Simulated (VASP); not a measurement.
Computed with PBEsol GGA, VASP's PBE PAW potentials (set 64) (plane waves; VASP).

The input files of a VASP run:

### KPOINTS
```
k-points along high-symmetry lines
10
Line-mode
Reciprocal
  0.000000   0.000000   0.000000 ! GAMMA
  0.500000   0.000000   0.000000 ! M

  0.500000   0.000000   0.000000 ! M
  0.333333   0.333333   0.000000 ! K

  0.333333   0.333333   0.000000 ! K
  0.000000   0.000000   0.000000 ! GAMMA

  0.000000   0.000000   0.000000 ! GAMMA
  0.000000   0.000000   0.500000 ! A

  0.000000   0.000000   0.500000 ! A
  0.500000   0.000000   0.500000 ! L

  0.500000   0.000000   0.500000 ! L
  0.333333   0.333333   0.500000 ! H

  0.333333   0.333333   0.500000 ! H
  0.000000   0.000000   0.500000 ! A

  0.500000   0.000000   0.500000 ! L
  0.500000   0.000000   0.000000 ! M

  0.333333   0.333333   0.500000 ! H
  0.333333   0.333333   0.000000 ! K
```

### POSCAR
```
MoN
2.8442680
  1.0000001020   0.0000000082   0.0000000000
 -0.4999998611   0.8660255580   0.0000000000
  0.0000000000   0.0000000000   0.9949047357
Mo N
1 1
Cart
  0.0000000000   0.0000000000   0.9949047357
  0.5000006143   0.2886749028   0.4974523679
```

### INCAR
```
ALGO=Normal
EDIFF=1E-7
ENCUT=520
GGA=PS
ICHARG=11
ISMEAR=0
LASPH=.TRUE.
LCHARG=.FALSE.
LMAXMIX=4
LORBIT=11
LREAL=.FALSE.
LWAVE=.FALSE.
NELM=100
PREC=Accurate
SIGMA=0.05
SYSTEM=MoN
```

POTCAR, in this order: Mo_sv N (PBE.64 set). Program: vasp_std. Read from the step before: CHGCAR.

The resulting files:

### OSZICAR
```
       N       E                     dE             d eps       ncg     rms          rms(c)
DAV:   1     0.132056349593E+03    0.13206E+03   -0.11017E+04  2348   0.148E+03
DAV:   2    -0.173921545943E+02   -0.14945E+03   -0.14577E+03  2870   0.396E+02
DAV:   3    -0.209489604020E+02   -0.35568E+01   -0.35175E+01  2626   0.614E+01
DAV:   4    -0.209768884982E+02   -0.27928E-01   -0.27882E-01  2625   0.521E+00
DAV:   5    -0.209770963666E+02   -0.20787E-03   -0.20786E-03  2563   0.396E-01
DAV:   6    -0.209771005394E+02   -0.41728E-05   -0.41714E-05  2645   0.437E-02
DAV:   7    -0.209771006551E+02   -0.11563E-06   -0.11728E-06  2475   0.558E-03
DAV:   8    -0.209771006595E+02   -0.44802E-08   -0.37722E-08  1526   0.859E-04
   1 F= -.20977101E+02 E0= -.20976488E+02  d E =-.122534E-02
```

**OUTCAR**
```
 val. band max:       13.8003111447   @ k =   0.4630   0.0741   0.0000

 cond. band min:      13.8875400061   @ k =   0.2778   0.0000   0.5000



 k-point     1 :       0.0000    0.0000    0.0000
  band No.  band energies     occupation
      1     -48.5293      2.00000
      2     -22.5056      2.00000
      3     -22.0640      2.00000
      4     -22.0639      2.00000
      5      -4.4934      2.00000
      6       8.1048      2.00000
      7       8.1728      2.00000
      8       8.1728      2.00000
      9      10.1142      2.00000
     10      14.8566      0.00000
     11      14.8566      0.00000
     12      15.7242      0.00000
     13      15.7243      0.00000

 k-point     2 :       0.0556    0.0000    0.0000
  band No.  band energies     occupation
      1     -48.5248      2.00000
      2     -22.5009      2.00000
      3     -22.0997      2.00000
      4     -22.0716      2.00000
      5      -4.4332      2.00000
      6       7.9016      2.00000
      7       8.2297      2.00000
      8       8.2964      2.00000
      9       9.9746      2.00000
     10      14.8308      0.00000
     11      15.0011      0.00000
     12      15.5967      0.00000
     13      15.7089      0.00000

 k-point     3 :       0.1111    0.0000    0.0000
  band No.  band energies     occupation
      1     -48.5117      2.00000
      2     -22.4874      2.00000
      3     -22.2016      2.00000
      4     -22.0936      2.00000
      5      -4.2585      2.00000
      6       7.4857      2.00000
      7       8.3932      2.00000
      8       8.5131      2.00000
      9       9.6143      2.00000
     10      14.7576      0.00000
     11      15.2688      0.00000
     12      15.3691      0.00000
     13      15.6729      0.00000

 k-point     4 :       0.1667    0.0000    0.0000
  band No.  band energies     occupation
      1     -48.4914      2.00000
      2     -22.4665      2.00000
      3     -22.3550      2.00000
      4     -22.1271      2.00000
...
```

The density is held fixed in this step, so its total energy and stress have no physical meaning.

The structure was generated: MoN was put into the WC type (P-6m2), which need not be its known phase. It was relaxed first, which changed the volume by +15 %. The electron count is odd and the run is not spin-polarised, which forces a metal.
